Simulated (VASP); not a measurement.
These are LDA (Ceperley-Alder, Perdew-Zunger), VASP's LDA PAW potentials (set 64) (plane waves; VASP) values and carry that method's errors.

The input files of a VASP run:

POSCAR:
```
Sn
1
   -0.0000000000     3.2382600529     3.2382600529
    3.2382600529     0.0000000000     3.2382600529
    3.2382600529     3.2382600529     0.0000000000
Sn
2
Direct
  0.0000000000   0.0000000000   0.0000000000
  0.2500000000   0.2500000000   0.2500000000
```

KPOINTS:
```
Automatic mesh
0
Gamma
9 9 9
0 0 0
```

### INCAR
```
SYSTEM = Sn
PREC = Accurate
ENCUT = 400
EDIFF = 1E-6
NELM = 100
ALGO = Normal
LREAL = .FALSE.
LASPH = .TRUE.
ISMEAR = 1
SIGMA = 0.1
LMAXMIX = 4
LWAVE = .FALSE.
LCHARG = .FALSE.
IBRION = 2
ISIF = 3
NSW = 60
EDIFFG = -0.01
```

POTCAR, in this order: Sn_d (LDA.64 set). Program: vasp_std.

**Question.** What will the output report for the number of irreducible k-points (NKPTS), largest plane-wave count, number of space-group operations, FFT grid (NGX, NGY, NGZ)?

**Answer.** 
- number of irreducible k-points (NKPTS) = 35
- largest plane-wave count = 1258
- number of space-group operations = 48
- FFT grid (NGX, NGY, NGZ) = 30 × 30 × 30

The compound is Sn in the diamond structure, grey tin, stable below 13 °C. It was relaxed first. The start is the result of an earlier pass.
